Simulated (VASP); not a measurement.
A convergence study with VASP on CdSe (wurtzite): one setting is varied, all else stays as given below, so the limit is that of these other settings. The Γ-centred mesh is too coarse for ε∞: it gives too much weight to the small direct PBE gap at Γ, so every ε∞ here is far too high, and only its change with the cut-off on this mesh is studied.

```
CdSe
1.0
    2.15000    -3.72391     0.00000
    2.15000     3.72391     0.00000
    0.00000     0.00000     7.01000
Cd Se
2 2
Direct
  0.66667   0.33333   0.50000
  0.33333   0.66667   0.00000
  0.66667   0.33333   0.87600
  0.33333   0.66667   0.37600
```

All values below come from PBE GGA, VASP's PBE PAW potentials (set 64) (plane waves; VASP). The tightest run used: 600 eV cut-off, 5×5×3 Γ-centred mesh, Gaussian smearing of 0.010 eV, potentials Cd Se.

| setting | mean ε∞ | highest Γ mode (cm⁻¹) | plane waves |
|---|---|---|---|
| ENCUT = 200 | 18.07 | 189.5 | 730 |
| ENCUT = 300 | 17.28 | 192.5 | 1339 |
| ENCUT = 400 | 17.05 | 192.6 | 2055 |

Problem. These are the cheaper rows. Estimate the results at ENCUT = 600, and how far the last row shown lies from them.

Solution. 
```
quantity               tightest run  last row shown is off by
---------------------  ------------  ------------------------
mean ε∞                       16.98                      0.08
highest Γ mode (cm⁻¹)         192.4                       0.2
```

The compound is CdSe in the wurtzite structure. The cell was not relaxed at this level. The Γ modes leave out LO–TO splitting, so the highest one is not the LO mode.
